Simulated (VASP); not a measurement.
Method: PBE GGA, VASP's PBE PAW potentials (set 64) (plane waves; VASP).

A VASP calculation is set up with these files.

**INCAR**
```
SYSTEM = MnAs
PREC = Accurate; ENCUT = 400; LREAL = .FALSE.
LASPH = .TRUE.
EDIFF = 1E-6; NELM = 100; ALGO = Normal
LMAXMIX = 4
ISMEAR = -1; SIGMA = 0.01
GGA = PE
MAGMOM = 2*3.6 2*0.0
ISPIN = 2
ISIF = 2
LWAVE = .FALSE.; LCHARG = .FALSE.; LORBIT = 10
```

KPOINTS:
```
Automatic mesh
0
Gamma
9 9 5
0 0 0
```

### POSCAR
```
MnAs
3.6744410
  0.5190569123  -0.8547395373   0.0000000000
  0.5190569123   0.8547395373   0.0000000000
  0.0000000000   0.0000000000   1.5668750702
Mn As
2 2
Direct
  0.0000000000   0.0000000000   0.5000000000
  0.0000000000   0.0000000000   0.0000000000
  0.3333330000   0.6666670000   0.2500000000
  0.6932610000   0.3599270000   0.7500000000
```

POTCAR, in this order: Mn_pv As (PBE.64 set). Program: vasp_std.

Output

### OSZICAR
```
       N       E                     dE             d eps       ncg     rms          rms(c)
DAV:   1     0.290462963820E+03    0.29046E+03   -0.17416E+04 14448   0.122E+03
DAV:   2    -0.130979706027E+02   -0.30356E+03   -0.29141E+03 13004   0.365E+02
DAV:   3    -0.304710509390E+02   -0.17373E+02   -0.16893E+02 14730   0.933E+01
DAV:   4    -0.308584763623E+02   -0.38743E+00   -0.38529E+00 14086   0.132E+01
DAV:   5    -0.308634120683E+02   -0.49357E-02   -0.49333E-02 14414   0.177E+00    0.170E+01
DAV:   6    -0.318045945138E+02   -0.94118E+00   -0.36999E+01 13438   0.616E+01    0.222E+01
DAV:   7    -0.279998348216E+02    0.38048E+01   -0.15717E+01 13270   0.437E+01    0.558E+00
DAV:   8    -0.281339611186E+02   -0.13413E+00   -0.10408E+00 13562   0.571E+00    0.305E+00
DAV:   9    -0.281244051334E+02    0.95560E-02   -0.19459E-01 13846   0.375E+00    0.139E+00
DAV:  10    -0.281290394563E+02   -0.46343E-02   -0.26720E-02 13434   0.112E+00    0.809E-01
DAV:  11    -0.281319542785E+02   -0.29148E-02   -0.89395E-03 14088   0.830E-01    0.228E-01
DAV:  12    -0.281322302665E+02   -0.27599E-03   -0.11214E-03 15246   0.253E-01    0.640E-02
DAV:  13    -0.281322189962E+02    0.11270E-04   -0.12461E-04 14006   0.849E-02    0.414E-02
DAV:  14    -0.281322325204E+02   -0.13524E-04   -0.37342E-05 13928   0.538E-02    0.113E-02
DAV:  15    -0.281322324990E+02    0.21425E-07   -0.43698E-06 12604   0.133E-02
   1 F= -.28132232E+02 E0= -.28131848E+02  d E =-.769888E-03  mag=     6.3359
```

### OUTCAR
```
------------------------ aborting loop because EDIFF is reached ----------------------------------------
  FORCE on cell =-STRESS in cart. coord.  units (eV):
  Direction    XX          YY          ZZ          XY          YZ          ZX
  --------------------------------------------------------------------------------------
  Total       -2.4193610     -0.7083991     -2.9297082      0.3353103      0.0000000      0.0000000
  in kB      -56.1984429    -16.4551404    -68.0531089      7.7887997      0.0000000      0.0000000
  external PRESSURE =     -46.9022307 kB  Pullay stress =       0.0000000 kB
  volume of cell :       68.97
      direct lattice vectors                 reciprocal lattice vectors
     1.907244000 -3.140690000  0.000000000     0.262158381 -0.159200685  0.000000000
     1.907244000  3.140690000  0.000000000     0.262158381  0.159200685  0.000000000
     0.000000000  0.000000000  5.757390000     0.000000000  0.000000000  0.173689814
 POSITION                                       TOTAL-FORCE (eV/Angst)
 -----------------------------------------------------------------------------------
      0.00000      0.00000      2.87870         0.247260      0.028984     -0.036375
      0.00000      0.00000      0.00000         0.247260      0.028984      0.036375
      1.90724      1.04690      1.43935         0.054270     -0.214532      0.000000
      2.00869     -1.04690      4.31804        -0.548790      0.156564      0.000000
 -----------------------------------------------------------------------------------
    total drift:                               -0.000012     -0.000006     -0.000000
  FREE ENERGIE OF THE ION-ELECTRON SYSTEM (eV)
  ---------------------------------------------------
  free  energy   TOTEN  =       -28.1322324990 eV

  energy  without entropy=      -28.1314626106  energy(sigma->0) =      -28.13184755

 total charge

# of ion       s       p       d       tot
------------------------------------------
    1        0.276   6.232   5.048  11.556
    2        0.276   6.232   5.048  11.556
    3        1.230   1.501   0.047   2.778
    4        1.230   1.503   0.047   2.780
--------------------------------------------------
tot          3.012  15.469  10.190  28.671

 magnetization (x)

# of ion       s       p       d       tot
------------------------------------------
    1        0.037   0.023   3.178   3.239
    2        0.037   0.023   3.178   3.239
    3        0.012  -0.150   0.007  -0.131
    4        0.012  -0.150   0.008  -0.131
--------------------------------------------------
tot          0.098  -0.254   6.372   6.215
```
(Selected blocks of OUTCAR.)

The moments were started parallel, and other spin orders were not tried in this run.

The compound is MnAs in the NiAs type structure. The cell was not relaxed at this level, atoms are displaced from their ideal sites. The run is one of a series of settings (ISMEAR = -1, SIGMA = 0.01 against the base run), some of them coarse on purpose.
